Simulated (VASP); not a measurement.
**Sc(0001) in VASP**

How does Sc(0001) behave as a surface?

Program: VASP 6.6.1. Level of theory: PBE; plane waves and PAW (Sc_sv). Results are calculated unless marked as measured.

## Step 1: The starting structure

The cell holds 7 atoms: 7 Sc. Cell: a = 3.310 Å, b = 3.310 Å, c = 33.828 Å, α = 90.0°, β = 90.0°, γ = 60.0°. Vacuum lies along c.

## Step 2: Vacuum level and density of states

A static run writes the electrostatic potential without exchange and correlation (LVHAR), which is flat in the vacuum and gives the level to count from. The dipole correction cancels the field that unlike faces would set up across the vacuum.

INCAR

```
SYSTEM = Sc
PREC = Normal
ENCUT = 300
EDIFF = 1E-06
NELM = 120
ISMEAR = -1
SIGMA = 0.1
LREAL = .FALSE.
ALGO = Fast
GGA = PE
NBANDS = 58
LASPH = .TRUE.
LORBIT = 11
LWAVE = .FALSE.
LCHARG = .TRUE.
IDIPOL = 3
LDIPOL = .TRUE.
DIPOL = 0.5 0.5 0.5
LVHAR = .TRUE.
LVACPOTAV = .TRUE.
LELF = .TRUE.
NEDOS = 1500
```

POSCAR

```
Sc
1.0
    3.3100000000      0.0000000000      0.0000000000
    1.6550000000      2.8665440865      0.0000000000
    0.0000000000      0.0000000000     33.8284200000
Sc
7
Direct
    0.0000000000      0.0000000000      0.2660484882
    0.6666666667      0.6666666667      0.3440323255
    0.0000000000      0.0000000000      0.4220161627
    0.6666666667      0.6666666667      0.5000000000
    0.0000000000      0.0000000000      0.5779838373
    0.6666666667      0.6666666667      0.6559676745
    0.0000000000      0.0000000000      0.7339515118
```

KPOINTS

```
Automatic mesh
0
Gamma
15 15 1
0 0 0
```

PAW data sets: Sc_sv (PBE family, release 64).

Started as:

```console
$ mpirun -np 2 vasp_std
```

The log of the run:

```text
[banner, memory and clock lines left out]
running    2 mpi-ranks, on    1 nodes
 distrk:  each k-point on    2 cores,    1 groups
 distr:  one band on    1 cores,    2 groups

 POSCAR found type information on POSCAR Sc
 POSCAR found :  1 types and       7 ions
 LDA part: xc-table for (Slater+PW92), standard interpolation
 POSCAR, INCAR and KPOINTS ok, starting setup
 FFT: planning ... GRIDC
 FFT: planning ... GRID_SOFT
 FFT: planning ... GRID
 WAVECAR not read
 entering main loop
       N       E                     dE             d eps       ncg     rms          rms(c)
DAV:   1     0.114792696581E+04    0.11479E+04   -0.29505E+04  4004   0.821E+02
DAV:   2     0.145552287249E+02   -0.11334E+04   -0.11135E+04  3868   0.520E+02
DAV:   3    -0.467600020179E+02   -0.61315E+02   -0.57570E+02  5244   0.161E+02
DAV:   4    -0.494877584745E+02   -0.27278E+01   -0.26221E+01  5112   0.292E+01
DAV:   5    -0.495876156950E+02   -0.99857E-01   -0.99105E-01  5264   0.539E+00    0.145E+01
RMM:   6    -0.100079392896E+03   -0.50492E+02   -0.68978E+01  4544   0.317E+01    0.259E+01
RMM:   7    -0.471274581744E+02    0.52952E+02   -0.70495E+00  3419   0.193E+01    0.925E+00
RMM:   8    -0.467100531645E+02    0.41741E+00   -0.79343E+00  4316   0.105E+01    0.971E+00
RMM:   9    -0.428525962417E+02    0.38575E+01   -0.11800E+00  3738   0.695E+00    0.370E+00
RMM:  10    -0.425472263282E+02    0.30537E+00   -0.10372E+00  4331   0.407E+00    0.203E+00
RMM:  11    -0.425276054745E+02    0.19621E-01   -0.43990E-01  4545   0.282E+00    0.151E+00
RMM:  12    -0.424694331631E+02    0.58172E-01   -0.14307E-01  4537   0.181E+00    0.636E-01
RMM:  13    -0.425065938646E+02   -0.37161E-01   -0.72709E-02  4960   0.945E-01    0.102E+00
RMM:  14    -0.424700330106E+02    0.36561E-01   -0.17933E-02  4800   0.560E-01    0.352E-01
RMM:  15    -0.424674305802E+02    0.26024E-02   -0.65039E-03  4406   0.443E-01    0.992E-02
RMM:  16    -0.424678627484E+02   -0.43217E-03   -0.45265E-03  4703   0.256E-01    0.484E-02
RMM:  17    -0.424681516131E+02   -0.28886E-03   -0.12411E-03  5087   0.128E-01    0.513E-02
RMM:  18    -0.424682750119E+02   -0.12340E-03   -0.44371E-04  4709   0.712E-02    0.435E-02
RMM:  19    -0.424683386375E+02   -0.63626E-04   -0.18335E-04  4620   0.426E-02    0.168E-02
RMM:  20    -0.424684536468E+02   -0.11501E-03   -0.12084E-04  4210   0.372E-02    0.852E-03
RMM:  21    -0.424685166276E+02   -0.62981E-04   -0.54948E-05  4046   0.230E-02    0.960E-03
RMM:  22    -0.424685400149E+02   -0.23387E-04   -0.20499E-05  3733   0.164E-02    0.360E-03
RMM:  23    -0.424685661434E+02   -0.26129E-04   -0.89209E-06  3623   0.100E-02    0.358E-03
RMM:  24    -0.424685769628E+02   -0.10819E-04   -0.49012E-06  3239   0.899E-03    0.133E-03
RMM:  25    -0.424685809190E+02   -0.39562E-05   -0.20665E-06  3080   0.622E-03    0.113E-03
RMM:  26    -0.424685841211E+02   -0.32020E-05   -0.10808E-06  2961   0.498E-03    0.100E-03
RMM:  27    -0.424685862872E+02   -0.21662E-05   -0.54268E-07  2871   0.418E-03    0.968E-04
RMM:  28    -0.424685883071E+02   -0.20199E-05   -0.29848E-07  2843   0.323E-03    0.975E-04
RMM:  29    -0.424685893733E+02   -0.10662E-05   -0.17079E-07  2719   0.247E-03    0.913E-04
RMM:  30    -0.424685897743E+02   -0.40101E-06   -0.98219E-08  2583   0.198E-03
|                                                                             |
|           W    W    AA    RRRRR   N    N  II  N    N   GGGG   !!!           |
|           W    W   A  A   R    R  NN   N  II  NN   N  G    G  !!!           |
|           W    W  A    A  R    R  N N  N  II  N N  N  G       !!!           |
|           W WW W  AAAAAA  RRRRR   N  N N  II  N  N N  G  GGG   !            |
|           WW  WW  A    A  R   R   N   NN  II  N   NN  G    G                |
|           W    W  A    A  R    R  N    N  II  N    N   GGGG   !!!           |
|                                                                             |
|     Did not find any points to average over, which means that no vacuum     |
|     field-free region was found. Please increase the size of  your cell     |
|     in the dimension of the dipole correction to obtain accurate            |
|     workfunction values.                                                    |
|                                                                             |

   1 F= -.42468590E+02 E0= -.42210264E+02  d E =-.516651E+00
```

The job ended after 71 s (2 MPI ranks of AMD EPYC 9R45, shared host; peak memory 0.35 GiB; 2.1 min of CPU time).

Lines that name or quote the potential files are left out of all logs, and their timing lines are given in words.

From OUTCAR (step 2):

```text
ion  position               nearest neighbor table
   1  0.000  0.000  0.266-   2 3.26   2 3.26   2 3.26
   2  0.667  0.667  0.344-   3 3.26   3 3.26   3 3.26   1 3.26   1 3.26   1 3.26
   3  0.000  0.000  0.422-   2 3.26   2 3.26   2 3.26   4 3.26   4 3.26   4 3.26
   4  0.667  0.667  0.500-   3 3.26   5 3.26   3 3.26   5 3.26   3 3.26   5 3.26
   5  0.000  0.000  0.578-   6 3.26   6 3.26   6 3.26   4 3.26   4 3.26   4 3.26
   6  0.667  0.667  0.656-   5 3.26   5 3.26   5 3.26   7 3.26   7 3.26   7 3.26
   7  0.000  0.000  0.734-   6 3.26   6 3.26   6 3.26

  LATTYP: Found a hexagonal cell.
 ALAT       =     3.3100000000
 C/A-ratio  =    10.2200664653

 Subroutine GETGRP returns: Found 12 space group operations
 (whereof 12 operations were pure point group operations)

The static configuration has the point symmetry D_3h.

 Found     27 irreducible k-points:

   k-points           NKPTS =     27   k-points in BZ     NKDIM =     27   number of bands    NBANDS=     58

   dimension x,y,z NGX =    14 NGY =   14 NGZ =  144
   dimension x,y,z NGXF=    28 NGYF=   28 NGZF=  288

   ENCUT  =  300.0 eV  22.05 Ry    4.70 a.u.   4.67  4.67 47.77*2*pi/ulx,y,z

   NELECT =      77.0000    total number of electrons

 k-points in reciprocal lattice and weights: Automatic mesh
   0.00000000  0.00000000  0.00000000       0.004
   0.06666667  0.00000000  0.00000000       0.027
   0.13333333  0.00000000  0.00000000       0.027
   0.20000000  0.00000000  0.00000000       0.027
   0.26666667  0.00000000  0.00000000       0.027
   0.33333333 -0.00000000  0.00000000       0.027
   0.40000000 -0.00000000  0.00000000       0.027
   0.46666667 -0.00000000  0.00000000       0.027
   0.13333333  0.06666667  0.00000000       0.027
[...]
-0.40000000  0.26666667  0.00000000       0.053
  -0.33333333  0.33333333  0.00000000       0.009

 dipolmoment           0.000000      0.000000      0.000000 electrons x Angstroem

 average (electrostatic) potential at core
       1 -50.9759       2 -50.5277       3 -50.5446       4 -50.5466       5 -50.5446
       6 -50.5277       7 -50.9759

 E-fermi :   0.4315

 k-point     1 :       0.0000    0.0000    0.0000
  band No.  band energies     occupation
    ...
     33      -2.5459      2.00000
     34      -1.8761      2.00000
     35      -1.3976      2.00000
     36       0.5225      0.57401
     37       0.5248      0.56457
     38       0.8392      0.03336
     39       0.9321      0.01331
     40       1.1744      0.00119
     41       1.5039      0.00004
     42       1.8019      0.00000
    ...

 k-point     2 :       0.0667    0.0000    0.0000
  band No.  band energies     occupation
    ...
     33      -2.4594      2.00000
     34      -1.7915      2.00000
     35      -1.3136      2.00000
     36       0.5303      0.54279
     37       0.5349      0.52487
     38       0.7704      0.06528
     39       0.8844      0.02135
     40       1.1451      0.00159
     41       1.4860      0.00005
     42       1.6893      0.00001
    ...

 k-point     3 :       0.1333    0.0000    0.0000
  band No.  band energies     occupation
    ...
     33      -2.2106      2.00000
     34      -1.5503      2.00000
     35      -1.0765      2.00000
     36       0.5127      0.61484
     37       0.5241      0.56763
     38       0.6119      0.28272
     39       0.7879      0.05510
     40       1.0826      0.00297
     41       1.4277      0.00009
     42       1.4652      0.00006
    ...

  Total       -1.5733362     -1.5733362     -2.5780887      0.0000000      0.0000000     -0.0000000
  in kB       -7.8535098     -7.8535098    -12.8688608      0.0000000      0.0000000     -0.0000000
  external PRESSURE =      -9.5252935 kB  Pullay stress =       0.0000000 kB

  energy-cutoff  :      300.00
  volume of cell :      320.97
      direct lattice vectors                 reciprocal lattice vectors
     3.310000000  0.000000000  0.000000000     0.302114804 -0.174426063  0.000000000
     1.655000000  2.866544086  0.000000000     0.000000000  0.348852126  0.000000000
     0.000000000  0.000000000 33.828420000     0.000000000  0.000000000  0.029560943

 POSITION                                       TOTAL-FORCE (eV/Angst)
 -----------------------------------------------------------------------------------
      0.00000      0.00000      9.00000         0.000000     -0.000000      0.241679
      3.31000      1.91103     11.63807         0.000000      0.000000     -0.182656
      0.00000      0.00000     14.27614        -0.000000      0.000000      0.025347
      3.31000      1.91103     16.91421        -0.000000      0.000000      0.000000
      0.00000      0.00000     19.55228        -0.000000      0.000000     -0.025347
      3.31000      1.91103     22.19035        -0.000000     -0.000000      0.182656
      0.00000      0.00000     24.82842         0.000000     -0.000000     -0.241679
 -----------------------------------------------------------------------------------
    total drift:                               -0.000002     -0.000001      0.000000

  FREE ENERGIE OF THE ION-ELECTRON SYSTEM (eV)
  ---------------------------------------------------
  free  energy   TOTEN  =       -42.4685897743 eV

  energy  without entropy=      -41.9519390196  energy(sigma->0) =      -42.21026440

 vacuum level on the upper side and lower side of the slab         4.072         4.072

 total charge
# of ion       s       p       d       tot
------------------------------------------
    1        2.279   6.061   0.986   9.326
    2        2.269   6.106   0.978   9.353
    3        2.272   6.101   0.989   9.362
    4        2.272   6.102   0.988   9.361
    5        2.272   6.101   0.989   9.362
    6        2.269   6.106   0.978   9.353
    7        2.279   6.061   0.986   9.326
--------------------------------------------------
tot         15.911  42.639   6.893  65.443

[... 3 further parts left out ...]
```

This run has no spin polarisation. Its electron count is odd, so without a moment it is a metal by construction.

This step gave:

- electronic cycles: 30
- electrons: 77
- free energy (TOTEN): -42.47 eV
- energy at zero smearing: -42.21 eV
- Fermi energy: 0.4315 eV
- metallic: yes
- DOS at the Fermi level: 16.16 states/eV/cell
- dipole moment: 0, 0, 0 e·Å
- vacuum levels: 4.072, 4.072 eV
- work functions of the upper and lower face: 3.641, 3.641 eV

The density of states has structure finer than the step of the table below, so its rows give means over 0.5 eV, whole bins alone (the curve runs from -12.0 to 6.37 eV). Peaks (eV: height): total 0.00: 16.2, 1.10: 16.6; Sc s -1.57: 0.715; Sc p 0.00: 1.09, 1.10: 0.674; Sc d 0.00: 7.81, 1.81: 12.1.

Means over bins of 0.079 eV. Density of states against energy, zero at the Fermi level; means over each step; values in states/eV/cell:

| energy (eV) | total | Sc s | Sc p | Sc d |
| --- | --- | --- | --- | --- |
| -6.0 | 0 | 0 | 0 | 0 |
| -5.5 | 0.00647 | 0.00193 | 0 | 0 |
| -5.0 | 0.208 | 0.0630 | 0.00218 | 0 |
| -4.5 | 0.684 | 0.199 | 0.0150 | 0.00185 |
| -4.0 | 1.09 | 0.298 | 0.0398 | 0.0104 |
| -3.5 | 1.48 | 0.376 | 0.0751 | 0.0326 |
| -3.0 | 1.90 | 0.438 | 0.119 | 0.0840 |
| -2.5 | 2.54 | 0.513 | 0.179 | 0.209 |
| -2.0 | 3.67 | 0.613 | 0.254 | 0.581 |
| -1.5 | 5.63 | 0.695 | 0.318 | 1.54 |
| -1.0 | 6.99 | 0.492 | 0.360 | 2.66 |
| -0.5 | 10.2 | 0.186 | 0.557 | 4.93 |
| 0.0 | 15.2 | 0.0955 | 0.997 | 7.45 |
| 0.5 | 11.1 | 0.0551 | 0.594 | 6.10 |
| 1.0 | 14.6 | 0.0619 | 0.582 | 9.55 |
| 1.5 | 15.3 | 0.0683 | 0.362 | 11.2 |
| 2.0 | 13.7 | 0.0422 | 0.189 | 10.7 |
| 2.5 | 8.61 | 0.0325 | 0.154 | 6.71 |
| 3.0 | 4.39 | 0.0149 | 0.0671 | 3.63 |
| 3.5 | 2.46 | 0.00636 | 0.0210 | 2.19 |
| 4.0 | 0.367 | 7.9e-4 | 0.00256 | 0.332 |
| 4.5 | 0.00384 | 0 | 0 | 0.00315 |
| 5.0 | 0 | 0 | 0 | 0 |

The planar average of the electrostatic potential oscillates, so the rows of the table below give means over windows of 2.58 Å about each position, cut where the curve ends. Its maxima inside the range that stand out by 2 % of the span (Å: eV): 10.3: 0.925, 12.9: 0.774, 15.6: 0.794, 18.2: 0.794, 20.9: 0.774, 23.5: 0.925. Its minima: 8.9: -8.37, 11.6: -8.01, 14.3: -8.05, 16.9: -8.08, 19.5: -8.05, 22.2: -8.01, 24.9: -8.37.

Zero at the Fermi level. Planar average of the electrostatic potential against height; means over each step:

| height (Å) | planar average of the electrostatic potential (eV) |
| --- | --- |
| 1.29 | 3.65 |
| 3.87 | 3.65 |
| 6.45 | 3.04 |
| 9.03 | -4.02 |
| 11.61 | -3.64 |
| 14.19 | -3.70 |
| 16.77 | -3.69 |
| 19.35 | -3.69 |
| 21.93 | -3.64 |
| 24.51 | -3.92 |
| 27.09 | 2.60 |
| 29.67 | 3.64 |
| 32.25 | 3.65 |

Density of states in the PAW spheres, an atom over height of the layer and energy from the Fermi level.

Ten even steps from '_' (0.00 states/eV) to '@' (1.74 states/eV), each cell a mean:
```
@@--======--@@
%%**********%%
++++++++++++++
--------------
::::::::::::::
..::::::::::..
..............
______________
______________
______________
______________
______________
______________
______________
______________
______________
______________
______________
______________
______________
______________
______________
```
Columns: height of the layer (Å) from 9 to 24.8; rows upwards: energy from the Fermi level (eV) from -7.9 to 0.5.

Force by atom:

| atom | x (eV/Å) | y (eV/Å) | z (eV/Å) | size |
| --- | --- | --- | --- | --- |
| Sc1 | 0.000 | 0.000 | 0.242 | 0.242 |
| Sc2 | 0.000 | 0.000 | -0.183 | 0.183 |
| Sc3 | 0.000 | 0.000 | 0.025 | 0.025 |
| Sc4 | 0.000 | 0.000 | 0.000 | 0.000 |
| Sc5 | 0.000 | 0.000 | -0.025 | 0.025 |
| Sc6 | 0.000 | 0.000 | 0.183 | 0.183 |
| Sc7 | 0.000 | 0.000 | -0.242 | 0.242 |

ELF in the ca plane at fractional y = 0.000, with atoms of Sc within 0.2 Å of it. It is the smooth field of the valence electrons, not physical close to the nuclei.

Ten even steps from '0' (0.00) to '9' (0.85), each cell a mean:
```
89984157777741589962367777622799840000110000
47751244333441267731344334531477620111110000
12212331111233112112421111342122112333310000
32234521121135422245411221245422245543210000
42245521221135532346411221146432355542101000
11113431111134211123421111243211123432100100
35531243212342145421332122431255411121000000
79973156656641489861366666622699840011200000
89984158888741699972378888623899951001210000
```
Columns run along c (16.0 Å, from fractional 0.41 to 0.88 of the cell), rows up along a (3.3 Å). Atoms in or near the plane, at fractional coordinates: Sc at (0.42, 0.00), Sc at (0.58, 0.00), Sc at (0.73, 0.00).

Valence density in the ca plane at fractional y = 0.000, with atoms of Sc within 0.2 Å of it. It is the smooth field of the valence electrons, not physical close to the nuclei.

Ten steps, logarithmic in the rise over the least value, from '0' (0.00 × 1e0 e/Å³) to '9' (9.20 × 1e0 e/Å³), each cell a mean:
```
89963111111113689852111111124799731000000000
57642111111112467632111111112566520000000000
23321112222111233221112221111233210000000000
11111112332111111111112322111111110000000000
11111112332111111111122332111111110000000000
22211112222111122211112222111222110000000000
45532111221111345421111221112455310000000000
78863111111112578742111111113688631000000000
89973111111113699862111111124899741000000000
```
Columns run along c (16.0 Å, from fractional 0.41 to 0.88 of the cell), rows up along a (3.3 Å). Atoms in or near the plane, at fractional coordinates: Sc at (0.42, 0.00), Sc at (0.58, 0.00), Sc at (0.73, 0.00).

Electrostatic potential energy in the ca plane at fractional y = 0.000, with atoms of Sc within 0.2 Å of it. With pseudopotentials it is smooth inside the atoms' cores, unlike the true potential.

Values in eV, 5 rows by 16 columns, each cell a mean:
```
-24 -11   2   1   0 -20 -18   0   1   1 -14 -24  -4   3   4   4
 -6  -1  -1  -4   1  -5  -4   0  -5   0  -2  -7   1   4   4   4
  0   2  -2  -8   1   1   1   0  -9  -1   2   0   2   4   4   4
-12  -4   0  -2   0  -9  -8   1  -2   0  -5 -12  -1   3   4   4
-27 -13   2   2  -1 -23 -21   0   2   2 -16 -26  -5   3   4   4
```
Columns run along c (16.0 Å, from fractional 0.41 to 0.88 of the cell; values clipped at the 3rd and 97th percentile), rows up along a (3.3 Å). Atoms in or near the plane, at fractional coordinates: Sc at (0.42, 0.00), Sc at (0.58, 0.00), Sc at (0.73, 0.00).

The map of layer states is cut here 0.5 eV above the Fermi level, so it leaves out the states above that.

The vacuum level lies 3.64 eV above the Fermi level at the upper face; both faces agree, as the slab has next to no dipole.

The program found no field-free point at its default tolerance, but its printed level agrees with the flat part of the planar average.

On this mesh the fine structure of the density of states is sampling noise, and high empty states may be cut by the number of bands.

## Step 3: Putting the energies together

This step: slab, PBE; plane waves and PAW (VASP 6.6.1).

Derived from the runs above.

## Step 4: What came out

```json
{
 "work function of the clean slab": "3.64 eV"
}
```

In words: The work function is 3.64 eV at both faces. No atom was relaxed. The cell in the plane was kept as given and was not relaxed here.

[Lines on the potential files, build, host, timing and source positions are cut from VASP's logs without a mark.]

[Logs are printed without paths, hosts, clocks, repeated set-up lines and the standing remarks that a program may print on its own settings, such as how far it seeks lower states.]

[Hosts, paths, dates, database ids (printed as entryN), source tags and the programs' standing remarks are cut or masked in the printed files.]

[Runs that stopped without an error message from VASP are left out.]

[In band tables of VASP the shares of atoms and orbitals are scaled to a sum of 1 inside the atoms' spheres.]
